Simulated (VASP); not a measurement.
**Driving VASP from ASE on InSe**

Aim: repeat a VASP run on InSe through ASE, from several structure formats, and find the equilibrium volume by several routes. All runs use r2SCAN. The start is a cell from a database of measured crystal structures.

Program: VASP 6.6.1. Level of theory: r2SCAN; plane waves and PAW (In_d, Se). Results are calculated unless marked as measured.

### 1. Set-up

The structure is trigonal, space group R3m (No. 160). The conventional cell has a = 4.000 Å, b = 4.000 Å, c = 24.950 Å, α = 90.00°, β = 90.00°, γ = 120.00°. Nearest to In lie 3 Se at 2.64 Å and 1 In at 2.80 Å. In has 3 Se at 2.64 Å and 1 In at 2.80 Å nearest. Nearest to Se lie 3 In at 2.64 Å. Nearest to Se lie 3 In at 2.64 Å. Farther neighbours and most contacts between anions are not listed.

As a file:

```cif
data_structure
_symmetry_space_group_name_H-M 'R3m:H'
_symmetry_Int_Tables_number 160
_cell_length_a 4.0000
_cell_length_b 4.0000
_cell_length_c 24.9500
_cell_angle_alpha 90.000
_cell_angle_beta 90.000
_cell_angle_gamma 120.000
_cell_volume 345.72
loop_
_atom_site_label
_atom_site_type_symbol
_atom_site_symmetry_multiplicity
_atom_site_Wyckoff_symbol
_atom_site_fract_x
_atom_site_fract_y
_atom_site_fract_z
_atom_site_occupancy
In1 In 3 a 0.00000 0.00000 0.00000 1
In2 In 3 a 0.00000 0.00000 0.11220 1
Se1 Se 3 a 0.33333 0.66667 0.28217 1
Se2 Se 3 a 0.66667 0.33333 0.16333 1
```

### 2. Reference run

A single point writes out density, ELF and potential. r2SCAN adds the kinetic-energy density, costs more than a GGA and is run with LASPH.

The input, INCAR:

```
SYSTEM = InSe
PREC = Accurate
ENCUT = 400
EDIFF = 1E-06
NELM = 100
ISMEAR = -1
SIGMA = 0.05
LREAL = .FALSE.
ALGO = Normal
METAGGA = R2SCAN
LASPH = .TRUE.
NBANDS = 25
LORBIT = 11
LWAVE = .FALSE.
LCHARG = .TRUE.
ISIF = 2
LELF = .TRUE.
LVHAR = .TRUE.
```

The input, POSCAR:

```
InSe
1.0
   -4.0000000000      0.0000000000      0.0000000000
    2.0000000000     -3.4641016152      0.0000000000
    2.0000000000      1.1547005384      8.3166666667
In Se
2 2
Direct
    0.0000000000      0.0000000000      0.0000000000
    0.2244000000      0.1122000000      0.3366000000
    0.2310000000      0.6155000000      0.8465000000
    0.6600000000      0.8300000000      0.4900000000
```

The input, KPOINTS:

```
Automatic mesh
0
Gamma
7 7 7
0 0 0
```

Potentials, in the order of the species: In_d and Se (PBE family, release 64).

Launch:

```
mpirun -np 4 vasp_std
```

Output:

```text
[banner, memory and clock lines left out]
running    4 mpi-ranks, on    1 nodes
 distrk:  each k-point on    4 cores,    1 groups
 distr:  one band on    1 cores,    4 groups

 POSCAR found type information on POSCAR InSe
 POSCAR found :  2 types and       4 ions
|                                                                             |
|               ----> ADVICE to this user running VASP <----                  |
|                                                                             |
|     You enforced a specific xc type in the INCAR file but a different       |
|     [... a line on the potential file left out ...]
|     I HOPE YOU KNOW WHAT YOU ARE DOING!                                     |
|                                                                             |

 LDA part: xc-table for (None), standard interpolation
|                                                                             |
|           W    W    AA    RRRRR   N    N  II  N    N   GGGG   !!!           |
|           W    W   A  A   R    R  NN   N  II  NN   N  G    G  !!!           |
|           W    W  A    A  R    R  N N  N  II  N N  N  G       !!!           |
|           W WW W  AAAAAA  RRRRR   N  N N  II  N  N N  G  GGG   !            |
|           WW  WW  A    A  R   R   N   NN  II  N   NN  G    G                |
|           W    W  A    A  R    R  N    N  II  N    N   GGGG   !!!           |
|                                                                             |
|     The number of bands has been changed from the values supplied in        |
|     The orbitals not found in the WAVECAR file will be initialized with     |
|     random numbers, which is usually adequate. For correlated               |
|     calculations, however, you should redo the groundstate calculation.     |
|     I found NBANDS = 25. Now, NBANDS = 28.                                  |
|                                                                             |

 POSCAR, INCAR and KPOINTS ok, starting setup
 FFT: planning ... GRIDC
 FFT: planning ... GRID_SOFT
 FFT: planning ... GRID
 WAVECAR not read
 entering main loop
       N       E                     dE             d eps       ncg     rms          rms(c)
DAV:   1     0.253498920028E+03    0.25350E+03   -0.15174E+04  2464   0.128E+03
DAV:   2    -0.469437513432E+02   -0.30044E+03   -0.29083E+03  2488   0.347E+02
DAV:   3    -0.822540301075E+02   -0.35310E+02   -0.34784E+02  3116   0.135E+02
DAV:   4    -0.837054811502E+02   -0.14515E+01   -0.14480E+01  2932   0.288E+01
DAV:   5    -0.837853003670E+02   -0.79819E-01   -0.79806E-01  4164   0.598E+00    0.867E+00
DAV:   6    -0.763984883150E+02    0.73868E+01   -0.32097E+00  3120   0.347E+01    0.489E+00
DAV:   7    -0.764243772149E+02   -0.25889E-01   -0.77472E-01  2816   0.520E+00    0.250E+00
DAV:   8    -0.764392101448E+02   -0.14833E-01   -0.36277E-02  3608   0.195E+00    0.797E-01
DAV:   9    -0.764403652705E+02   -0.11551E-02   -0.77155E-03  2864   0.672E-01    0.336E-01
DAV:  10    -0.764404639779E+02   -0.98707E-04   -0.99053E-04  3412   0.313E-01    0.313E-01
DAV:  11    -0.764405281929E+02   -0.64215E-04   -0.72875E-05  3200   0.575E-02    0.172E-01
DAV:  12    -0.764405032219E+02    0.24971E-04   -0.11751E-04  2632   0.855E-02    0.331E-02
DAV:  13    -0.764405042544E+02   -0.10324E-05   -0.97295E-06  2876   0.209E-02    0.171E-02
DAV:  14    -0.764405043029E+02   -0.48535E-07   -0.24305E-07  1556   0.447E-03
   1 F= -.76440504E+02 E0= -.76440504E+02  d E =-.492328E-06
```

Wall time 49 s (4 MPI ranks of Intel Xeon 6975P-C (Granite Rapids), shared host); peak memory 0.64 GiB.

Lines that name or quote the potential files are left out of all logs, and their timing lines are given in words.

OUTCAR, selected parts (step 2):

```text
ion  position               nearest neighbor table
   1  0.000  0.000  0.000-   3 2.64   3 2.64   3 2.64   2 2.80
   2  0.224  0.112  0.337-   4 2.64   4 2.64   4 2.64   1 2.80
   3  0.231  0.615  0.846-   1 2.64   1 2.64   1 2.64
   4  0.660  0.830  0.490-   2 2.64   2 2.64   2 2.64

  LATTYP: Found a trigonal (rhomboedric) cell.
 ALAT       =     8.6313543421
 COS(alpha) =     0.8926178500

 Subroutine GETGRP returns: Found  6 space group operations
 (whereof  6 operations were pure point group operations)

The static configuration has the point symmetry C_3v.

 Found     44 irreducible k-points:

   k-points           NKPTS =     44   k-points in BZ     NKDIM =     44   number of bands    NBANDS=     28

   dimension x,y,z NGX =    28 NGY =   28 NGZ =   56
   dimension x,y,z NGXF=    56 NGYF=   56 NGZF=  112

   ENCUT  =  400.0 eV  29.40 Ry    5.42 a.u.   6.52  6.52 14.08*2*pi/ulx,y,z

   NELECT =      38.0000    total number of electrons

 k-points in reciprocal lattice and weights: Automatic mesh
   0.00000000  0.00000000  0.00000000       0.003
   0.14285714 -0.00000000  0.00000000       0.017
   0.28571429  0.00000000 -0.00000000       0.017
   0.42857143 -0.00000000 -0.00000000       0.017
   0.00000000  0.14285714  0.00000000       0.017
   0.14285714  0.14285714  0.00000000       0.035
   0.28571429  0.14285714  0.00000000       0.035
   0.42857143  0.14285714 -0.00000000       0.017
   0.00000000  0.28571429 -0.00000000       0.017
[...]
0.00000000  0.00000000  0.42857143       0.006
   0.14285714 -0.00000000  0.42857143       0.017

 average (electrostatic) potential at core
       1-102.6938       2-102.6924       3 -58.3705       4 -58.3720

 E-fermi :   4.4827

 k-point     1 :       0.0000    0.0000    0.0000
  band No.  band energies     occupation
    ...
     15       2.4517      2.00000
     16       2.6211      2.00000
     17       2.6211      2.00000
     18       2.7527      2.00000
     19       2.7527      2.00000
     20       6.1607      0.00000
     21       6.6115      0.00000
     22       8.7383      0.00000
     23       8.7383      0.00000
     24       9.6206      0.00000
    ...

 k-point     2 :       0.1429   -0.0000    0.0000
  band No.  band energies     occupation
    ...
     15       1.4770      2.00000
     16       2.2000      2.00000
     17       2.3266      2.00000
     18       2.5837      2.00000
     19       2.9878      2.00000
     20       6.3984      0.00000
     21       7.2650      0.00000
     22       8.0535      0.00000
     23       8.9321      0.00000
     24       9.3117      0.00000
    ...

 k-point     3 :       0.2857    0.0000   -0.0000
  band No.  band energies     occupation
    ...
     15       0.2464      2.00000
     16       1.7336      2.00000
     17       1.7953      2.00000
     18       2.2146      2.00000
     19       3.1762      2.00000
     20       6.0317      0.00000
     21       6.3646      0.00000
     22       8.3962      0.00000
     23       8.7402      0.00000
     24       8.9300      0.00000
    ...

  Total        1.0483031      1.0483031      0.6288242     -0.0000000      0.0000000     -0.0000000
  in kB       14.5746307     14.5746307      8.7425865     -0.0000000      0.0000000     -0.0000000
  external PRESSURE =      12.6306160 kB  Pullay stress =       0.0000000 kB

  energy-cutoff  :      400.00
  volume of cell :      115.24
      direct lattice vectors                 reciprocal lattice vectors
    -4.000000000  0.000000000  0.000000000    -0.250000000 -0.144337567  0.080160321
     2.000000000 -3.464101615  0.000000000     0.000000000 -0.288675135  0.040080160
     2.000000000  1.154700538  8.316666667     0.000000000  0.000000000  0.120240481

 POSITION                                       TOTAL-FORCE (eV/Angst)
 -----------------------------------------------------------------------------------
      0.00000      0.00000      0.00000        -0.000000     -0.000000      0.094921
     -0.00000     -0.00000      2.79939         0.000000      0.000000     -0.091228
      2.00000     -1.15470      7.04006         0.000000     -0.000000      0.058596
      0.00000     -2.30940      4.07517         0.000000      0.000000     -0.062289
 -----------------------------------------------------------------------------------
    total drift:                                0.000054      0.000032     -0.000903

  FREE ENERGIE OF THE ION-ELECTRON SYSTEM (eV)
  ---------------------------------------------------
  free  energy   TOTEN  =       -76.4405043029 eV

  energy  without entropy=      -76.4405038106  energy(sigma->0) =      -76.44050406

 total charge
# of ion       s       p       d       tot
------------------------------------------
    1        0.848   0.702   9.886  11.436
    2        0.848   0.704   9.886  11.437
    3        1.469   2.392   0.024   3.885
    4        1.468   2.393   0.024   3.885
--------------------------------------------------
tot          4.633   6.191  19.820  30.644

[... 3 further parts left out ...]
```

The gap is read on the k-mesh alone, so it is an upper bound where the band edges lie off the mesh. The PAW data sets were made with PBE, which is usual practice but a small mismatch for other functionals.

This step gave:

```
SCF cycles                     : 14
electrons                      : 38
bands                          : 28
irreducible k-points           : 44
symmetry operations            : 6
free energy (TOTEN)            : -76.4405 eV
Fermi energy                   : 4.483 eV
pressure                       : 1.263 GPa
metallic                       : no
valence top at k               : 0, 0, 0.4286
conduction bottom at k         : 0, 0, 0.4286
least direct gap at k          : 0, 0, 0.4286
gap on the k-mesh              : 1.065 eV
least direct gap on the k-mesh : 1.065 eV
```

Force by atom:

| atom | x (eV/Å) | y (eV/Å) | z (eV/Å) | size |
| --- | --- | --- | --- | --- |
| In1 | 0.0000 | 0.0000 | 0.0949 | 0.0949 |
| In2 | 0.0000 | 0.0000 | -0.0912 | 0.0912 |
| Se3 | 0.0000 | 0.0000 | 0.0586 | 0.0586 |
| Se4 | 0.0000 | 0.0000 | -0.0623 | 0.0623 |

Electrostatic potential energy in the ac plane of the conventional cell at fractional y = 0.000, with atoms of In and Se within 0.2 Å of it. With pseudopotentials it is smooth inside the atoms' cores, unlike the true potential.

Ten even steps from '0' (-52 eV) to '9' (4 eV), each cell a mean:
```
12478999998631
99999999999999
99999999999999
33489999999643
33489999998633
99999888899999
99999999999999
99999988899999
44589998998754
32379999998622
99999999999999
99999999999999
99999988899999
99999988899999
99999999999999
99999988999999
99999888899999
99999999999999
99999999999999
99999999999999
33589999998643
00168999998400
78899999999987
01268999998510
```
Columns run along a (4.0 Å; values clipped at the 3rd and 97th percentile), rows up along c (25.0 Å), edges of the conventional cell, whose origin can differ from the input's. Atoms in or near the plane, at fractional coordinates: In at (0.00, 0.00), In at (0.00, 0.11), Se at (0.00, 0.62), Se at (0.00, 0.83).

ELF in the ac plane of the conventional cell at fractional y = 0.000, with atoms of In and Se within 0.2 Å of it. It is the smooth field of the valence electrons, not physical close to the nuclei.

Ten even steps from '_' (0.01) to '@' (0.86), each cell a mean:
```
....::--==++******++--::::..
__....--++##%%%%##**==::..__
++==--::....::::......::==++
@@@@@@@@##--..__..++%%@@@@@@
##%%@@%%**==::..::++%%@@@@##
======--::::::::::::----====
______..::==++++==--::______
------::::::----::::::::----
##%%%%%%**--::..::==##%%%%%%
%%@@@@@@##==..__::++%%@@@@%%
##**++--............::==++**
______::==**%%%%##**--..____
____..--++********++==::____
______..::::::::::::::..____
______..----======--::..____
______..::::::::::::::..____
____..::==++++++++++--::____
____..--++##%%%%##**==..____
__________..........________
____..::++**######**==::..__
..::::--==**######++--::::..
__..::--::::::::::::----::..
++++++++==::____..--++++++++
....::--::::......::----::..
```
Columns run along a (4.0 Å), rows up along c (25.0 Å), edges of the conventional cell, whose origin can differ from the input's. Atoms in or near the plane, at fractional coordinates: In at (0.00, 0.00), In at (0.00, 0.11), Se at (0.00, 0.62), Se at (0.00, 0.83).

Valence density in the ac plane of the conventional cell at fractional y = 0.000, with atoms of In and Se within 0.2 Å of it. It is the smooth field of the valence electrons, not physical close to the nuclei.

Ten steps, logarithmic in the rise over the least value, from '_' (0.01 × 1e0 e/Å³) to '@' (7.49 × 1e0 e/Å³), each cell a mean:
```
%%%%**----::::::::::--==##%%
........::::::::::::........
::......______________....::
========::..____..::--======
========--::::::::::--======
::::::::::::::::::::::::::::
________............________
..........::::::::::........
========--::::::::::--======
--==++==::....__..::--==++==
::::::..____________....::::
______....::::--::::..______
____....::----------::..____
______....::::--::::....____
________............________
______....::::::::::..______
____....::----------::..____
______..::::------::....____
____________......__________
____......::::::::::......__
####++----::------::--==**##
@@@@##==::........::--++%%@@
==----::..________....::--==
@@%%**==::..........--++##@@
```
Columns run along a (4.0 Å), rows up along c (25.0 Å), edges of the conventional cell, whose origin can differ from the input's. Atoms in or near the plane, at fractional coordinates: In at (0.00, 0.00), In at (0.00, 0.11), Se at (0.00, 0.62), Se at (0.00, 0.83).

The pressure is 1.26 GPa and the largest force 0.095 eV/Å, so the cell is not at a minimum at these settings.

(Part 1 of 4 ends here.)

[Lines on the potential files, build, host, timing and source positions are cut from VASP's logs without a mark.]

[Logs are printed without paths, hosts, clocks, repeated set-up lines and the standing remarks that a program may print on its own settings, such as how far it seeks lower states.]

[Hosts, paths, dates, database ids (printed as entryN), source tags and the programs' standing remarks are cut or masked in the printed files.]

[A measured line is paired with the nearest computed mode of its activity, which favours agreement.]

[In band tables of VASP the shares of atoms and orbitals are scaled to a sum of 1 inside the atoms' spheres.]
